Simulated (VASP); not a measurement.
A 62-atom supercell of BN (zinc blende) holds B vacancy with a neighbouring N vacancy in charge state -1. It is relaxed twice, with the total moment held at 1 and at 3 μB. All values below come from HSE06 screened hybrid, VASP's PBE PAW potentials (set 64) (plane waves; VASP). Run with PREC = Normal, LREAL = Auto, ISYM = 0, NELECT = 249.0, EDIFF = 1E-5, 400 eV cut-off, 1×1×1 Γ-centred mesh, Gaussian smearing of 0.050 eV, potentials B N.

The cell is charged, with a uniform compensating background. The supercell is sampled at Γ alone, which is coarse: total energies, pressure and levels can be off, energies of defects by several tenths of an eV.

Which spin state lies lower, and by how much?

The state with 1 μB lies lower, by 3.31 eV.

The cell is a supercell with a defect, built from BN (zinc blende). The cell's shape and the atoms' positions come from PBE relaxations; the HSE06 energies are single points there.
